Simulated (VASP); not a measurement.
ZnTe (zinc blende): the PBEsol gap over mesh and path against the volume, with the cell scaled uniformly; PBEsol's own equilibrium is at 27.884 Å³/atom. VASP (PAW), 400 eV cut-off, 9×9×9 Γ-centred mesh, Gaussian smearing of 0.050 eV, potentials Zn Te.  Fit the value as a straight line in ln V.

```json
[
 {"V (Å³/atom)": "25.375", "PBEsol gap over mesh and path (eV)": "1.716"},
 {"V (Å³/atom)": "26.211", "PBEsol gap over mesh and path (eV)": "1.549"},
 {"V (Å³/atom)": "27.048", "PBEsol gap over mesh and path (eV)": "1.392"},
 {"V (Å³/atom)": "27.884", "PBEsol gap over mesh and path (eV)": "1.244"},
 {"V (Å³/atom)": "28.721", "PBEsol gap over mesh and path (eV)": "1.104"},
 {"V (Å³/atom)": "29.557", "PBEsol gap over mesh and path (eV)": "0.974"}
]
```

### Question
Fit the rows as the text says and predict the value at 24.538.

### Answer
The slope against ln V is -4.87 eV, the volume deformation potential of this gap. The line misses the rows by up to 0.008 and gives 1.872 at 24.538. The run gave 1.810, -0.062 from the line, so the line doesn't hold that far. The gap's steps grow steadily on compression through the rows, then the last one is suddenly much smaller. Such a kink means that another band edge has taken over, so the slope belongs only to the gap between the earlier edges.

Left out are failed runs and those whose mesh is unfit for this quantity.

The compound is ZnTe in the zinc blende structure.
